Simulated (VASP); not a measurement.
Given:

```xyz
3
Lattice="0.0000 3.1214 3.1214 3.1214 0.0000 3.1214 3.1214 3.1214 0.0000" Properties=species:S:1:pos:R:3 pbc="T T T"
Mg     1.5607     1.5607     1.5607
Mg     4.6821     4.6821     4.6821
Ge     0.0000     0.0000     0.0000
```

All values below come from optB86b-vdW, VASP's PBE PAW potentials (set 64) (plane waves; VASP). Numerical set-up: 520 eV cut-off, 6×6×6 Γ-centred mesh, Gaussian smearing of 0.050 eV, potentials Mg Ge_d.

Task: Give the stress tensor in GPa (positive for a compressed cell).

Result: 
```
3.65  0.00  0.00
0.00  3.65  0.00
0.00  0.00  3.65
```
The pressure is its mean diagonal, 3.65 GPa.

The compound is Mg2Ge in the antifluorite structure. This cell is one point of a volume scan, at 0.94 of the reference volume.
